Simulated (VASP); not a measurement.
# ZrGeRh (Imm2) in VASP: single point with r2SCAN

Aim: the single point of ZrGeRh with r2SCAN.

All numbers are computed with VASP 6.6.1; they aren't measurements. Logs are shortened: lines on timing, memory, paths and dates and some standing lists are left out, and cuts for length are marked.

### Step 1. Starting point

It takes space group Imm2 (No. 44, orthorhombic). Conventional cell: a = 4.196 Å, b = 6.708 Å, c = 7.282 Å, α = 90.00°, β = 90.00°, γ = 90.00°. Zr (site symmetry mm2) has 6 Ge at 2.91 to 2.93 Å and 6 Rh at 2.99 to 3.04 Å as nearest neighbours. Around Zr (site symmetry mm2) lie 6 Rh at 2.90 to 2.93 Å and 6 Ge at 2.96 to 3.11 Å. Ge (site symmetry m) has 3 Rh at 2.44 to 2.46 Å as nearest neighbours. Around Rh (site symmetry m) lie 3 Ge at 2.44 to 2.46 Å and 1 Rh at 2.78 Å.

The cell was built by a generator and needn't be a form met in nature.

### Step 2. Single point, r2SCAN

Contents of POSCAR:

```
ZrGeRh
1.0
   -2.0979618376      3.3539977135      3.6409586757
    4.1959231622      0.0000000000      0.0000002956
    2.0979618376      3.3539977135     -3.6409586757
Zr Ge Rh
2 2 2
Direct
    0.6282197378      0.6282197378      0.3717802622
    0.1989394428      0.6989394428      0.8010605572
    0.6025297758      0.3229342839      0.9566612079
    0.0433387921      0.3229342839      0.3974702242
    0.1997886978     -0.0075838742      0.2149564463
    0.7850435537     -0.0075838742      0.8002113022
```

Contents of INCAR.step1:

```
  PREC = Accurate
  ENCUT = 520
  ISMEAR = -1
  SIGMA = 0.1
  LREAL = F
  LASPH = T
  NELM = 100
  NBANDS = 50
  GGA = PE
  ALGO = Normal
  EDIFF = 1E-4
  LWAVE = T
  LCHARG = F
```

Contents of INCAR.step2:

```
  PREC = Accurate
  ENCUT = 520
  EDIFF = 1E-7
  ISMEAR = -1
  SIGMA = 0.1
  LREAL = F
  LASPH = T
  NELM = 100
  ALGO = Normal
  ISIF = 2
  LWAVE = F
  LCHARG = F
  METAGGA = R2SCAN
  LMIXTAU = T
  NBANDS = 50
  ISTART = 1
```

Contents of KPOINTS:

```
regular mesh
0
Gamma
  5 5 5
```

Potentials or basis: VASP PAW PBE potentials, release 64 (Zr_sv, Ge_d, Rh_pv).

Run with:

```
cat potpaw_PBE.64/Zr_sv/POTCAR potpaw_PBE.64/Ge_d/POTCAR potpaw_PBE.64/Rh_pv/POTCAR > POTCAR
cp INCAR.step1 INCAR
mpirun -np 1 vasp_std > vasp.out
cp INCAR.step2 INCAR
mpirun -np 1 vasp_std > vasp.out
```

OUTCAR:

```text
PREC = Accurate
   ENCUT = 520
   EDIFF = 1E-7
   ISMEAR = -1
   LREAL = F
   LASPH = T
   NELM = 100
   ISIF = 2
   METAGGA = R2SCAN
   ISTART = 1

 ion  position               nearest neighbor table
   1  0.628  0.628  0.372-   3 2.91   4 2.91   3 2.93   4 2.93   4 2.93   3 2.93   5 2.99   6 2.99
                             5 3.04   6 3.04   5 3.04   6 3.04   2 3.39   2 3.39   2 3.76   2 3.76
   2  0.199  0.699  0.801-   6 2.90   5 2.90   5 2.93   6 2.93   6 2.93   5 2.93   4 2.96   3 2.96
                             3 2.96   4 2.96   4 3.11   3 3.11   1 3.39   1 3.39   1 3.76   1 3.76
   3  0.603  0.323  0.957-   6 2.44   6 2.44   5 2.46   1 2.91   1 2.93   1 2.93   2 2.96   2 2.96
                             2 3.11
   4  0.043  0.323  0.397-   5 2.44   5 2.44   6 2.46   1 2.91   1 2.93   1 2.93   2 2.96   2 2.96
                             2 3.11
   5  0.200  0.992  0.215-   4 2.44   4 2.44   3 2.46   6 2.78   2 2.90   2 2.93   2 2.93   1 2.99
                             1 3.04   1 3.04
   6  0.785  0.992  0.800-   3 2.44   3 2.44   4 2.46   5 2.78   2 2.90   2 2.93   2 2.93   1 2.99
                             1 3.04   1 3.04

  LATTYP: Found a body centered orthorhombic cell.
 ALAT       =     4.1959231622
 B/A-ratio  =     1.5986935813
 C/A-ratio  =     1.7354744988

  Lattice vectors:

 A1 = (  -2.0979618376,   3.3539977135,   3.6409586757)
 A2 = (   2.0979613246,  -3.3539977135,   3.6409589713)
 A3 = (   2.0979618376,   3.3539977135,  -3.6409586757)

Analysis of symmetry for initial positions (statically):
=====================================================================
 Subroutine PRICEL returns:
 Original cell was already a primitive cell.

 Routine SETGRP: Setting up the symmetry group for a
 body centered orthorhombic supercell.

 Subroutine GETGRP returns: Found  4 space group operations
 (whereof  4 operations were pure point group operations)
 out of a pool of  8 trial point group operations.

The static configuration has the point symmetry C_2v.

Analysis of symmetry for dynamics (positions and initial velocities):
=====================================================================
 Subroutine PRICEL returns:
 Original cell was already a primitive cell.

 Routine SETGRP: Setting up the symmetry group for a
 body centered orthorhombic supercell.

 Subroutine GETGRP returns: Found  4 space group operations
 (whereof  4 operations were pure point group operations)
 out of a pool of  8 trial point group operations.

The dynamic configuration has the point symmetry C_2v.

 Subroutine INISYM returns: Found  4 space group operations
[... 109 lines left out ...]
   IBRION =     -1    ionic relax: 0-MD 1-quasi-New 2-CG
   NFREE  =      0    steps in history (QN), initial steepest desc. (CG)
   ISIF   =      2    stress and relaxation
   ISYM   =      2    0-nonsym 1-usesym 2-fastsym
   POTIM  = 0.5000    time-step for ionic-motion
   TEBEG  =    0.0;   TEEND  =   0.0 temperature during run
   PSTRESS=    0.0 pullay stress
   NELECT =      82.0000    total number of electrons
   NUPDOWN=      -1.0000    fix difference up-down
   EMIN   =  10.00;   EMAX   =-10.00  energy-range for DOS
   EFERMI =   0.00;   METHOD = LEGACY
   ISMEAR =    -1;   SIGMA  =   0.10  broadening in eV -4-tet -1-fermi 0-gaus
   EFERMI_NEDOS =   21; number of points for ismear=-14 and -15
   IALGO  =     38    algorithm
   IMIX   =      4    mixing-type and parameters
     AMIX     =   0.40;   BMIX     =  1.00
     AMIX_MAG =   1.60;   BMIX_MAG =  1.00
  volume/ion in A,a.u.               =      17.08       115.26
  Fermi-wavevector in a.u.,A,eV,Ry     =   1.519850  2.872100 31.428702  2.309944
  Thomas-Fermi vector in A             =   2.628780
   LORBIT       =      0    0 simple, 1 ext, 2 COOP (PROOUT), +10 PAW based schemes
   METAGGA = R2SCAN    functional components
   LHFCALC =     F    Hartree Fock is set to
   AEXX    =    0.0000 exact exchange contribution
   IVDW    =     0    specifies the selected vdW correction
   LEPSILON=     F    determine dielectric tensor
   LRPA    =     F    only Hartree local field effects (RPA)
 non-spin polarized calculation
  energy-cutoff  :      520.00
  volume of cell :      102.48
 maximum number of plane-waves:      2780
   NGX = 19   NGY = 15   NGZ = 19

 number of electron      81.9999996 magnetization

 Free energy of the ion-electron system (eV)
  ---------------------------------------------------
  ext. energy  EPLUGINS =         0.00000000
  ---------------------------------------------------
  free energy    TOTEN  =      -126.95223777 eV

  energy without entropy =     -126.83393323  energy(sigma->0) =     -126.89308550

 E-fermi :   9.7895     XC(G=0): -13.4117

 val. band max:        9.7799154040   @ k =   0.2000   0.4000   0.2000
 cond. band min:       9.7906907723   @ k =  -0.4000   0.2000   0.0000
 fundamental gap:      0.0107753683
 Fermi energy:         9.7895421324

 k-point     1 :       0.0000    0.0000    0.0000
  band No.  band energies     occupation
      1     -41.1240      2.00000
      2     -41.0768      2.00000
      3     -37.9253      2.00000
      4     -37.9139      2.00000
      5     -37.8839      2.00000
      6     -37.8687      2.00000
[... 1261 lines left out ...]
     49      13.7487      0.00000
     50      14.0652      0.00000

 [... further k-points ...]

------------------------ aborting loop because EDIFF is reached ----------------------------------------

  FORCE on cell =-STRESS in cart. coord.  units (eV):
  Direction    XX          YY          ZZ          XY          YZ          ZX
  --------------------------------------------------------------------------------------
  -------------------------------------------------------------------------------------
  Total        0.1131528      0.0757422      0.1198396      0.0000000      0.0000000     -0.0000000
  in kB        1.7690487      1.1841652      1.8735916      0.0000000      0.0000000     -0.0000000
  external PRESSURE =       1.6089352 kB  Pullay stress =       0.0000000 kB

 VOLUME and BASIS-vectors are now :
 -----------------------------------------------------------------------------
  energy-cutoff  :      520.00
  volume of cell :      102.48
      direct lattice vectors                 reciprocal lattice vectors
    -2.097961838  3.353997714  3.640958676    -0.000000010  0.149075832  0.137326464
     4.195923162  0.000000000  0.000000296     0.238326566  0.000000000  0.137326481
     2.097961838  3.353997714 -3.640958676     0.000000010  0.149075832 -0.137326464

 POSITION                                       TOTAL-FORCE (eV/Angst)
 -----------------------------------------------------------------------------------
      2.09796      3.35400      0.93369         0.000000      0.000000     -0.001102
      4.19592      3.35400     -2.19230        -0.000000      0.000000      0.000826
      2.09796      5.22952     -1.28938         0.000000     -0.000314     -0.001388
      2.09796      1.47847     -1.28938         0.000000      0.000314     -0.001388
      4.19592      1.39105     -0.05522        -0.000000      0.002082      0.001526
      4.19592      5.31694     -0.05522        -0.000000     -0.002082      0.001526
 -----------------------------------------------------------------------------------
    total drift:                                0.000198      0.000001     -0.003121

  FREE ENERGIE OF THE ION-ELECTRON SYSTEM (eV)
  ---------------------------------------------------
  free  energy   TOTEN  =      -126.9522377743 eV

  energy  without entropy=     -126.8339332310  energy(sigma->0) =     -126.89308550
```

OUTCAR.step1:

```text
PREC = Accurate
   ENCUT = 520
   ISMEAR = -1
   LREAL = F
   LASPH = T
[... 1515 lines left out ...]
      2.09796      5.22952     -1.28938         0.000000      0.013040     -0.011606
      2.09796      1.47847     -1.28938         0.000000     -0.013040     -0.011606
      4.19592      1.39105     -0.05522        -0.000000     -0.022538      0.020873
      4.19592      5.31694     -0.05522        -0.000000      0.022538      0.020873
 -----------------------------------------------------------------------------------
    total drift:                                0.000172      0.000001      0.003091

  FREE ENERGIE OF THE ION-ELECTRON SYSTEM (eV)
  ---------------------------------------------------
  free  energy   TOTEN  =       -45.6206048179 eV

  energy  without entropy=      -45.4892224891  energy(sigma->0) =      -45.55491365
```

It took 3.9 min on 1 thread of Intel Xeon 6975P-C (Granite Rapids), shared host; peak memory 0.31 GiB.

What came out:

```yaml
Free_energy: -126.9522 eV
Pressure: 0.2 GPa
Band_gap_on_the_k_mesh: none (metal or under the smearing width)
```

Forces on the atoms (eV/Å):
```
Zr   0.000  0.000 -0.001
Zr   0.000  0.000  0.001
Ge   0.000  0.000 -0.001
Ge   0.000  0.000 -0.001
Rh   0.000  0.002  0.002
Rh   0.000 -0.002  0.002
```

Caveat: the PAW data sets were made with another functional, which shifts forces and pressure a little.
